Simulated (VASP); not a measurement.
Given:

```xyz
2
Lattice="1.5175 -2.6045 0.0000 1.5175 2.6045 0.0000 0.0000 0.0000 4.5527" Properties=species:S:1:pos:R:3 pbc="T T T"
Ti     1.5175     0.8682     1.1382
Ti     1.5385    -0.8682     3.4146
```

Method: PBE GGA, VASP's PBE PAW potentials (set 64) (plane waves; VASP). Numerical set-up: 400 eV cut-off, 12×12×7 Γ-centred mesh, first-order Methfessel-Paxton smearing of 0.10 eV, potentials Ti_sv.

Question: Predict the energy per atom (σ→0), pressure, band gap (on the k-mesh) with the smallest direct gap where there is one.

Answer: 
```
Property                                                     Value
------------------------  ----------------------------------------
band gap (on the k-mesh)  none (metal, semimetal or under 0.01 eV)
energy per atom (σ→0)                               -7.811 eV/atom
pressure                                                -43.2 kbar
```

Total energies compare only between runs with the same potentials, cut-off and functional.

The compound is Ti in the hcp structure. The cell was not relaxed at this level, atoms are displaced from their ideal sites.
